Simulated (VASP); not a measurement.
All values below come from PBE GGA, VASP's PBE PAW potentials (set 64) (plane waves; VASP).

A VASP calculation is set up with these files.

File POSCAR:
```
Al35ZrN35
1
    4.6932676572    -8.1289780179     0.0000000000
    4.6932676572     8.1289780179     0.0000000000
    0.0000000000     0.0000000000    10.0192026156
Al N Zr
35 35 1
Direct
  0.2217195801   0.1115640351   0.2504946449
  0.1104545787   0.2219551524   0.9988752870
  0.2216482461   0.1105058983   0.7507156058
  0.1165254485   0.2276295439   0.5003674454
  0.2210067091   0.4439878859   0.2490766437
  0.1105981045   0.5556647776   0.9988743780
  0.2194042931   0.4432811533   0.7496249926
  0.1167508184   0.5559795928   0.5002237630
  0.2217941241   0.7771745507   0.2504722834
  0.1109183574   0.8889349116   0.0005927115
  0.2216554291   0.7782935522   0.7506269553
  0.1086763820   0.8878292200   0.5014741765
  0.5552798290   0.1111637724   0.2503525637
  0.4436337874   0.2208335062   0.9997486086
  0.5559385925   0.1113631771   0.7498016246
  0.4437680351   0.2178723923   0.5001356579
  0.5579720050   0.4411258108   0.2456581230
  0.4443497375   0.5555740140   0.9994951868
  0.5560738123   0.4437773787   0.7526173650
  0.5579336391   0.7837448143   0.2457785891
  0.4437182134   0.8896770496   0.9996330786
  0.5560267192   0.7789871871   0.7525264196
  0.4438229939   0.8929297782   0.5001434096
  0.8896546769   0.1122514687   0.2499303749
  0.7772982105   0.2221077955   0.0001114188
  0.8877654223   0.1105857292   0.7504211825
  0.7799668819   0.2234991918   0.4998121974
  0.8897309745   0.4443292244   0.2498779528
  0.7789760328   0.5560343494   0.0001938148
  0.8878986798   0.4442350936   0.7504380774
  0.7819478660   0.5550294705   0.5002259883
  0.8891551602   0.7780275214   0.2499885815
  0.7788823052   0.8896516657   0.0001541941
  0.8884275243   0.7776606499   0.7502767777
  0.7818461436   0.8937543033   0.5003363569
  0.2216129296   0.1078562433   0.4418675393
  0.1101895586   0.2218113400   0.1898210581
  0.2218549733   0.1108592627   0.9416283015
  0.1092486140   0.2197339933   0.6941044850
  0.1103069584   0.5554257279   0.1898259359
  0.2215767607   0.4443106824   0.9425429026
  0.1093909696   0.5567294356   0.6940220112
  0.2217034049   0.7808144140   0.4418608582
  0.1108380021   0.8888743527   0.1916631936
  0.2219959162   0.7781413936   0.9415703719
  0.1102898460   0.8887522325   0.6921652686
  0.5577539687   0.1123835290   0.4416766021
  0.4430169377   0.2200099297   0.1900083047
  0.5556786498   0.1112619437   0.9406809782
  0.4441479173   0.2221978408   0.6917267199
  0.5646536015   0.4350045184   0.4357932161
  0.4482327117   0.5576206767   0.1946667892
  0.5561013730   0.4438334876   0.9436486283
  0.4441975826   0.5554445151   0.7004048630
  0.5645448240   0.7964319857   0.4359783899
  0.4431458702   0.8899803346   0.1899604617
  0.5560996408   0.7790310067   0.9435560811
  0.4441589926   0.8887754162   0.6917056466
  0.8937029917   0.1155904277   0.4411303657
  0.7771477077   0.2220198505   0.1915126577
  0.8880858629   0.1110779717   0.9413753156
  0.7777295289   0.2223870970   0.6910919642
  0.8939512752   0.4451295235   0.4410710703
  0.7799360321   0.5562844998   0.1907015328
  0.8882795111   0.4439111875   0.9414113007
  0.7769643892   0.5552081007   0.6914402065
  0.8871439921   0.7770543162   0.4418511641
  0.7797839958   0.8904589988   0.1906802313
  0.8887319941   0.7778000119   0.9412565998
  0.7770016564   0.8886628299   0.6914800199
  0.4234017461   0.5450883050   0.4853035341
```

### KPOINTS
```
Automatic mesh
0
Gamma
1 1 1
0 0 0
```

### INCAR
```
SYSTEM = Al35ZrN35
PREC = Normal
ENCUT = 400
EDIFF = 1E-6
NELM = 100
ALGO = Fast
LREAL = Auto
LASPH = .TRUE.
ISMEAR = 0
SIGMA = 0.05
GGA = PE
LMAXMIX = 4
LWAVE = .TRUE.
LCHARG = .FALSE.
NELMIN = 4
ISYM = 0
ISPIN = 2
NUPDOWN = 2
MAGMOM = 71*0.0282
LORBIT = 11
LHYPERFINE = .TRUE.
```

POTCAR, in this order: Al N Zr_sv (PBE.64 set). Program: vasp_gam. Read from the step before: WAVECAR.

The run wrote:

**OUTCAR**
```
 ion  position               nearest neighbor table
   1  0.222  0.112  0.250-  48 1.90  37 1.90  44 1.90  36 1.92   4 3.08  16 3.08  10 3.09  14 3.09
                             2 3.10  12 3.10  24 3.12   5 3.12  17 3.13  32 3.13  13 3.13   9 3.14
   2  0.110  0.222  0.999-  41 1.89  61 1.90  38 1.90  37 1.91   3 3.08  26 3.08   7 3.08   5 3.09
                            24 3.09   1 3.10  33 3.12  25 3.13  10 3.13   6 3.13  14 3.13  18 3.13
   3  0.222  0.111  0.751-  39 1.89  46 1.90  50 1.90  38 1.91   2 3.08  14 3.08  10 3.08  12 3.08
                             4 3.09  16 3.09  11 3.12  34 3.13  19 3.13  15 3.13   7 3.13  26 3.13
   4  0.117  0.228  0.500-  59 1.91  36 1.92  39 1.94  71 2.94   7 3.05   5 3.07   8 3.08   1 3.08
                             3 3.09  24 3.11  16 3.12  26 3.12  35 3.14  27 3.14  12 3.15
   5  0.221  0.444  0.249-  40 1.90  37 1.90  52 1.93  71 2.88   8 3.07   4 3.07   2 3.09   6 3.09
                            18 3.09  28 3.11  24 3.11   1 3.12   9 3.12  20 3.18  17 3.18
   6  0.111  0.556  0.999-  41 1.89  65 1.90  45 1.90  40 1.91  11 3.08   7 3.08  30 3.08   5 3.09
                            28 3.09   9 3.10  29 3.11  10 3.13  25 3.13  21 3.13   2 3.13  18 3.13
   7  0.219  0.443  0.750-  54 1.89  42 1.90  39 1.90  41 1.93   8 3.05   4 3.05   6 3.08   2 3.08
                            18 3.10  30 3.12  26 3.12  71 3.12  11 3.13   3 3.13  22 3.16  19 3.16
   8  0.117  0.556  0.500-  63 1.91  43 1.92  42 1.94  71 2.93   7 3.05   5 3.07   4 3.08   9 3.08
                            11 3.09  28 3.11  23 3.12  30 3.12  31 3.14  27 3.14  12 3.15
   9  0.222  0.777  0.250-  56 1.90  40 1.90  44 1.90  43 1.92   8 3.08  23 3.08  10 3.09  21 3.09
                             6 3.10  12 3.10  28 3.12   5 3.12  20 3.13  32 3.13  13 3.13   1 3.14
  10  0.111  0.889  0.001-  45 1.90  38 1.90  69 1.90  44 1.91  32 3.08  11 3.08   3 3.08   9 3.09
                             1 3.09  34 3.09  14 3.12  33 3.12  29 3.12  21 3.12   6 3.13   2 3.13
  11  0.222  0.778  0.751-  42 1.89  46 1.90  58 1.90  45 1.91   6 3.08  21 3.08  12 3.08  10 3.08
                            23 3.09   8 3.09   3 3.12  34 3.12  15 3.13   7 3.13  30 3.13  22 3.14
  12  0.109  0.888  0.501-  36 1.89  43 1.89  67 1.90  46 1.91  34 3.07  11 3.08   3 3.08  32 3.09
                            31 3.10  35 3.10   1 3.10   9 3.10  16 3.12  23 3.12   4 3.15   8 3.15
...
```

File OSZICAR:
```
       N       E                     dE             d eps       ncg     rms          rms(c)
DAV:   1    -0.523670353885E+03   -0.52367E+03   -0.27728E-05  1008   0.142E-02    0.523E-03
RMM:   2    -0.523670352870E+03    0.10154E-05   -0.45492E-06   698   0.467E-03    0.277E-03
RMM:   3    -0.523670352907E+03   -0.37046E-07   -0.42972E-06   682   0.341E-03    0.187E-03
RMM:   4    -0.523670352852E+03    0.54577E-07   -0.47516E-07   507   0.158E-03
   1 F= -.52367035E+03 E0= -.52367035E+03  d E =-.430702E-11  mag=     2.0000
```

**OUTCAR**
```
------------------------ aborting loop because EDIFF is reached ----------------------------------------
  FORCE on cell =-STRESS in cart. coord.  units (eV):
  Direction    XX          YY          ZZ          XY          YZ          ZX
  --------------------------------------------------------------------------------------
  Total       -3.0300892     -0.7283761    -15.5162222      1.8154694      0.6143463     -1.0760037
  in kB       -6.3502610     -1.5264824    -32.5178741      3.8047409      1.2875064     -2.2550175
  external PRESSURE =     -13.4648725 kB  Pullay stress =       0.0000000 kB
  volume of cell :      764.49
      direct lattice vectors                 reciprocal lattice vectors
     4.693267657 -8.128978018  0.000000000     0.106535582 -0.061508347  0.000000000
     4.693267657  8.128978018  0.000000000     0.106535582  0.061508347  0.000000000
     0.000000000  0.000000000 10.019202616     0.000000000  0.000000000  0.099808342
 POSITION                                       TOTAL-FORCE (eV/Angst)
 -----------------------------------------------------------------------------------
      1.56419     -0.89545      2.50976        -0.001845      0.005184     -0.004728
      1.56009      0.90639     10.00793        -0.009400      0.007978     -0.004059
      1.55889     -0.90347      7.52157        -0.003165      0.004655      0.004132
      1.61521      0.90316      5.01328         0.005085     -0.001999      0.004137
      3.12100      1.81261      2.49555        -0.002028      0.000495      0.012693
      3.12695      3.61794     10.00792        -0.013357     -0.007782     -0.000909
      3.11016      1.81989      7.51064         0.004680     -0.009373     -0.006011
      3.15730      3.57048      5.01184        -0.001255     -0.001203      0.012568
      4.68843      4.51468      2.50953         0.000467     -0.005601     -0.005412
      4.69258      6.32448      0.00594        -0.003370      0.007530      0.005278
      4.69303      4.52490      7.52068        -0.002609     -0.005948      0.005939
      4.67687      6.33372      5.02437        -0.004607      0.003887     -0.011231
      3.12780     -3.61021      2.50833         0.005872     -0.017452      0.006720
      3.11852     -1.81114     10.01668        -0.010552     -0.005307     -0.015944
      3.13183     -3.61394      7.51241        -0.004530      0.009459      0.000767
      3.10526     -1.83630      5.01096         0.007391     -0.011553      0.006396
      4.68903     -0.94984      2.46130         0.007302     -0.004442      0.010886
      4.69291      0.90414     10.01414        -0.007269      0.010808     -0.004962
      4.69257     -0.91286      7.54063        -0.005350      0.004032     -0.011623
      6.29686      1.83561      2.46251         0.014529      0.001433      0.010446
      6.25798      3.62519     10.01553         0.003539      0.004865      0.001387
      6.26558      1.81244      7.53971         0.002861      0.008117     -0.004625
      6.27374      3.65078      5.01104         0.004797     -0.010069      0.006066
      4.70221     -6.31949      2.50410         0.005277     -0.006898     -0.005667
      4.69048     -4.51313      0.00112        -0.000321     -0.010308      0.009866
      4.68553     -6.31768      7.51862         0.002393      0.003418      0.009707
      4.70953     -4.52351      5.00772        -0.002702      0.000256     -0.001927
      6.26110     -3.62066      2.50358         0.013345     -0.007818     -0.002191
      6.26556     -1.81229      0.00194        -0.000826     -0.000558     -0.010769
      6.25206     -3.60653      7.51879        -0.005707     -0.004116      0.001365
      6.27479     -1.84461      5.01187         0.007270      0.007951      0.006802
      7.82453     -0.90335      2.50469         0.001845      0.007246      0.008081
      7.83088      0.90044      0.00154         0.010252      0.012768     -0.006328
      7.81940     -0.90042      7.51718        -0.020100      0.014230     -0.003326
      7.86404      0.90970      5.01297         0.000057     -0.012598      0.003272
      1.54629     -0.92473      4.42716         0.006697      0.007159      0.005365
      1.55817      0.90737      1.90186         0.007465     -0.008262      0.000709
      1.56152     -0.90228      9.43436        -0.006438     -0.012203     -0.004493
      1.54400      0.89813      6.95437         0.001594     -0.007683     -0.005226
      3.12446      3.61836      1.90190         0.007305     -0.001983     -0.003010
      3.12519      1.81060      9.44353        -0.001143     -0.002529     -0.007196
      3.12628      3.63640      6.95355        -0.004609      0.001529     -0.003030
      4.70508      4.54500      4.42709        -0.001703     -0.002816      0.002126
      4.69192      6.32464      1.92031         0.010943     -0.001671      0.008134
      4.69391      4.52089      9.43378        -0.006548      0.012087     -0.006010
      4.68877      6.32810      6.93494        -0.015727     -0.003535      0.001507
      3.14513     -3.62041      4.42525        -0.003594      0.001778     -0.006653
      3.11176     -1.81282      1.90373         0.007444     -0.004671     -0.003097
      3.13013     -3.61265      9.42487        -0.003036      0.009593      0.001546
      3.12734     -1.80423      6.93055        -0.016922      0.007306      0.002866
      4.69166     -1.05391      4.36630         0.001323     -0.001987      0.016285
      4.72074      0.88921      1.95041         0.002906     -0.012467      0.007658
      4.69296     -0.91262      9.45461        -0.001995     -0.007843     -0.002190
      4.69159      0.90432      7.01750         0.000945      0.002947     -0.020932
      6.38743      1.88501      4.36816         0.007728      0.003655      0.003752
      6.25672      3.63231      1.90325         0.004851      0.005860      0.001567
      6.26613      1.81220      9.45368         0.000196      0.010110     -0.003852
      6.25582      3.61428      6.93034        -0.008238      0.014474      0.004589
      4.73688     -6.32526      4.41977         0.014444     -0.005006     -0.002141
      4.68936     -4.51262      1.91880         0.008919      0.001835      0.012039
      4.68934     -6.31628      9.43183        -0.002608      0.000894     -0.004375
      4.69382     -4.51437      6.92419        -0.006238      0.001004      0.001646
      6.28466     -3.64846      4.41918         0.003154     -0.002536     -0.001500
      6.27124     -1.81806      1.91068        -0.009255      0.000779     -0.006593
      6.25233     -3.61226      9.43219        -0.005052      0.017522     -0.009809
      6.25224     -1.80265      6.92768         0.003178     -0.009668      0.001803
      7.81053     -0.89492      4.42700         0.007203     -0.007286     -0.001837
      7.83890      0.89967      1.91046         0.006761     -0.001758      0.000196
      7.82148     -0.90176      9.43064        -0.006696     -0.006156     -0.000907
      7.81741      0.90769      6.92808         0.002259      0.008295      0.000198
      4.54538      0.98919      4.86235        -0.003482      0.001946     -0.005929
 -----------------------------------------------------------------------------------
    total drift:                               -0.016003      0.018053      0.027103
  FREE ENERGIE OF THE ION-ELECTRON SYSTEM (eV)
  ---------------------------------------------------
  free  energy   TOTEN  =      -523.6703528523 eV

  energy  without entropy=     -523.6703528523  energy(sigma->0) =     -523.67035285

 total charge

# of ion       s       p       d       tot
------------------------------------------
    1        0.359   0.429   0.000   0.789
    2        0.361   0.434   0.000   0.796
    3        0.362   0.435   0.000   0.797
    4        0.377   0.405   0.000   0.782
    5        0.371   0.413   0.000   0.784
    6        0.361   0.434   0.000   0.796
    7        0.356   0.431   0.000   0.787
    8        0.377   0.405   0.000   0.782
    9        0.359   0.429   0.000   0.789
   10        0.361   0.433   0.000   0.794
   11        0.362   0.435   0.000   0.797
   12        0.366   0.440   0.000   0.806
   13        0.361   0.433   0.000   0.794
...
```
(Selected blocks of OUTCAR.)

At this cut-off the stress carries a Pulay error, which pulls relaxed volumes low.  The supercell is sampled at Γ alone, which is coarse: total energies, pressure and levels can be off, energies of defects by several tenths of an eV.

The cell is a supercell with a defect, built from AlN (wurtzite): Zr_Al-vac_N.
